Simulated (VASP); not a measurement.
# BaZrBe3F12: single point with PBE

The system is BaZrBe3F12.

```xyz
17
Lattice="7.3483 -0.1643 0.6881 -0.1654 6.5319 0.1133 0.6804 0.1193 6.2169" Properties=species:S:1:pos:R:3 pbc="T T T"
Zr    5.8263    5.6508    6.2963
F     3.7316    1.4087    4.0679
F     5.0891    5.8528    4.3588
F     3.7416    5.2722    6.5124
F     0.7226    1.8169    0.6086
F     0.8121    0.4587    2.7565
F     4.7021    4.1234    1.6127
F     5.9735    1.2973    2.7647
F     6.3303    1.0275    5.8853
F     6.7098    5.9052    1.4254
F     4.0593   -0.1869    2.0692
F     2.3134    4.2395    2.7617
F     6.9873    4.3070    5.5035
Ba    1.3759    2.4109    4.3217
Be    0.0034    0.8266    1.5172
Be    3.2991    4.8514    1.8730
Be    4.7305    0.5610    3.3442
```

| Quantity | Value |
| --- | --- |
| Program | VASP 6.6.1 |
| Task | single point |
| Functional | PBE |
| Potentials or basis | VASP PAW PBE potentials, release 64 (Zr_sv, F_h, Ba_sv, Be) |
| Cutoff | 910 eV |
| k mesh | 1 × 1 × 2, shifted |
| Occupations | gaussian, width 0.1 eV |
| Spin | no spin polarisation |

```
Pressure      : -0.1 GPa
Largest force : 0.113 eV/Å
```

Forces on the atoms (eV/Å):
```
Zr  -0.015 -0.028  0.020
F    0.089 -0.035 -0.005
F   -0.011 -0.019 -0.023
F   -0.023  0.004 -0.036
F    0.003 -0.011  0.099
F   -0.024 -0.081 -0.048
F    0.007 -0.032  0.010
F   -0.009  0.006  0.000
F   -0.015  0.086 -0.001
F    0.002 -0.006  0.000
F    0.004 -0.007 -0.015
F    0.047  0.075 -0.070
F    0.008 -0.018 -0.017
Ba  -0.051  0.046  0.007
Be   0.040  0.005  0.011
Be  -0.042 -0.007  0.056
Be  -0.010  0.021  0.011
```

Stress tensor (GPa, compression positive):
```
-0.15  0.06  0.09
 0.06 -0.13 -0.03
 0.09 -0.03 -0.10
```

Levels at points of the mesh, in eV from the Fermi level:
```
           k point  band 54  band 55  band 56  band 57  band 58  band 59
(0.00, 0.00, 0.25)    -0.98    -0.79    -0.60     5.21     5.58     6.15
```

Wall time 56 s on 1 thread of Intel(R) Xeon(R) 6975P-C (Granite Rapids) (shared host), peak memory 0.68 GiB.

Caveat: the k points lie up to 0.96 Å⁻¹ apart; the cutoff is under 1.25 times the usual one of these potentials, so pressure, stress and relaxed cells hold a basis-set (Pulay) error; spin-orbit coupling is left out, which moves the levels of the heavy elements.
